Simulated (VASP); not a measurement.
Data:

```
Li2O
1.0
    0.00000     2.29540     2.29540
    2.29540     0.00000     2.29540
    2.29540     2.29540     0.00000
Li O
2 1
Direct
  0.25000   0.25000   0.25000
  0.75000   0.75000   0.75000
  0.00000   0.00000   0.00000
```

All values below come from PBEsol GGA, VASP's PBE PAW potentials (set 64) (plane waves; VASP). Numerical set-up: 600 eV cut-off, 12×12×12 Γ-centred mesh, Gaussian smearing of 0.050 eV, potentials Li_sv O.

Stress in GPa, positive for a compressed cell; the cube axes lie along x, y and z, and the ions stay on their sites.

| strain | σxx | σyy | σzz |
|---|---|---|---|
| none | -0.56 | -0.56 | -0.56 |
| εzz = +0.5 % | -0.66 | -0.66 | -1.60 |
| εzz = -0.5 % | -0.46 | -0.46 | 0.48 |
| εzz = +1.0 % | -0.75 | -0.75 | -2.61 |
| εzz = -1.0 % | -0.34 | -0.34 | 1.54 |
| εzz = +1.5 % | -0.84 | -0.84 | -3.62 |
| εzz = -1.5 % | -0.22 | -0.22 | 2.62 |
| εzz = +2.0 % | -0.92 | -0.92 | -4.61 |
| εzz = -2.0 % | -0.09 | -0.09 | 3.71 |

Q: Fit C11 and C12 to these rows, and predict the stress for εzz = -3.0 %.

A: Least squares on Δσ_i = −C11 ε_i − C12 (ε_j + ε_k) over all components shown gives C11 = 208 GPa and C12 = 21 GPa, and so σxx, σyy, σzz = 0.06, 0.06, 5.68 GPa. The run gave 0.20, 0.20, 5.93 GPa; the difference holds the non-linear terms and numerical noise.

Left out are shears, moved atoms, failed runs and, from the fit, strains over 2.5 %.

The compound is Li2O in the antifluorite structure.
